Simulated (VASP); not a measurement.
An input for the unnamed code (written as the equivalent of a VASP run, and not itself run):

Unnamed-code input:
```yaml
crystal:
  lattice:
    - [4.1331790, 0.0000000, 0.0000000]
    - [-2.0665900, 3.5794380, 0.0000000]
    - [0.0000000, 0.0000000, 19.4062830]
  atoms:
    - { symbol: In, position: [0.6666670, 0.3333330, 0.4258490] }
    - { symbol: In, position: [0.6666670, 0.3333330, 0.5741510] }
    - { symbol: Se, position: [0.3333330, 0.6666670, 0.3607080] }
    - { symbol: Se, position: [0.3333330, 0.6666670, 0.6392920] }
kpoints:
  mp_grid: { grid: [5, 5, 1] }
hamiltonian:
  xc: pbe
  pseudopotentials: { kind: paw }
scf:
  occupations: { method: fermi_dirac, width: 0.136 }
  max_iter: 100
output: { forces: true, stress: true, eigenvalues: true }
```

**Question.** Translate this input to VASP (INCAR, KPOINTS, POSCAR, choice of POTCAR).

**Answer.** One answer among several that fit: 
### KPOINTS
```
Automatic mesh
0
gamma
5 5 1
```

### INCAR
```
SYSTEM = InSe
PREC = Accurate; ENCUT = 300; LREAL = .FALSE.
LASPH = .TRUE.
EDIFF = 1E-6; NELM = 100; ALGO = Normal
LMAXMIX = 4
ISMEAR = -1; SIGMA = 0.136
GGA = PE
ISIF = 2
LWAVE = .FALSE.; LCHARG = .FALSE.
```

**POSCAR**
```
InSe
1
    4.1331790000     0.0000000000     0.0000000000
   -2.0665900000     3.5794380000     0.0000000000
    0.0000000000     0.0000000000    19.4062830000
In Se
2 2
Direct
  0.6666670000   0.3333330000   0.4258490000
  0.6666670000   0.3333330000   0.5741510000
  0.3333330000   0.6666670000   0.3607080000
  0.3333330000   0.6666670000   0.6392920000
```

POTCAR, in this order: In_d Se (PBE.64 set). Program: vasp_std.

What does not carry over: each code has its own PAW files, so the cut-off isn't converted (ENCUT is set for VASP's; basis.ecutwfc is left out, and the unnamed code then takes the one that its files recommend); the unnamed code stops its SCF on the density residual and VASP on the energy change (EDIFF).

The cell is a sheet with vacuum, built from a generated structure.
